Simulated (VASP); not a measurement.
# KHf₂BiO₆: restarted molecular dynamics, 2 variants

KHf₂BiO₆, Fm-3m (no. 225), 10 atoms in the cell. PBE, molecular dynamics; PAW potentials Bi, Hf, K_pv, O (PBE set).

| Restart from | Temperature at the end (K) | The same without a restart (K) | Potential energy at the end (eV/atom) | The same without a restart (eV/atom) | Electronic steps in the first step after the restart | Time (s) |
|---|---|---|---|---|---|---|
| CONTCAR with velocities, WAVECAR read | 999.0 | 999.0 | -8.01373 | -8.01373 | 4 | 372 |
| CONTCAR with velocities, no WAVECAR | 999.0 | 999.0 | -8.01374 | -8.01373 | 16 | 378 |

Limits: 60 fs of 10 atoms are too short for converged averages; the cell is only 4.8 Å across, so each atom moves in step with near copies of itself.

## Input of the first row

INCAR.step1:
```
GGA      = PE             # functional
PREC     = Normal         # precision mode
ENCUT    = 400            # plane-wave cutoff, eV
EDIFF    = 1E-6           # SCF threshold, eV
NELMIN   = 4            
NELM     = 60             # most SCF steps
ALGO     = Normal         # electronic algorithm
LREAL    = Auto         
LASPH    = True           # aspherical terms in the spheres
ISMEAR   = 0              # smearing method
SIGMA    = 0.05           # smearing width, eV
ISYM     = 0            
LWAVE    = True           # write WAVECAR
LCHARG   = False          # write CHGCAR
IBRION   = 0              # ionic algorithm
NSW      = 30             # ionic steps
POTIM    = 1.0            # step
TEBEG    = 1000         
ISIF     = 2              # what is computed and relaxed
RANDOM_SEED= 94187 0 0    
MDALGO   = 1            
ANDERSEN_PROB= 0.0          
KPAR     = 2             
```

INCAR.step2, as INCAR.step1 but for:
```
- LWAVE = True
+ LWAVE = False
```

KPOINTS:
```
k-points
0
Monkhorst-Pack
  2 2 2
```

POSCAR.step1:
```
KHf2BiO6
1.0
    0.0000000000      4.1312347400      4.1312347400
    4.1312347400      0.0000000000      4.1312347400
    4.1312347400      4.1312347400      0.0000000000
Bi Hf K O
1 2 1 6
Direct
    0.0000000000      0.0000000000      0.0000000000
    0.7500000000      0.7500000000      0.7500000000
    0.2500000000      0.2500000000      0.2500000000
    0.5000000000      0.5000000000      0.5000000000
    0.0000000000      0.5000000000      0.0000000000
    0.5000000000      0.0000000000      0.5000000000
    0.5000000000      0.0000000000      0.0000000000
    0.0000000000      0.5000000000      0.5000000000
    0.0000000000      0.0000000000      0.5000000000
    0.5000000000      0.5000000000      0.0000000000
```

Commands (each step's output is kept before the next begins):
```
cat potpaw_PBE.64/Bi/POTCAR potpaw_PBE.64/Hf/POTCAR potpaw_PBE.64/K_pv/POTCAR potpaw_PBE.64/O/POTCAR > POTCAR
cp INCAR.step1 INCAR
cp POSCAR.step1 POSCAR
mpirun -np 2 vasp_std > vasp.out
cp CONTCAR POSCAR
cp INCAR.step2 INCAR
mpirun -np 2 vasp_std > vasp.out
```

Changes of the last row against the first:
```
(step 1)
- LWAVE = True
+ LWAVE = False
```

VASP 6.6.1 took 372 s on 2 cores (Intel Xeon 6975P-C (Granite Rapids)), a shared host.
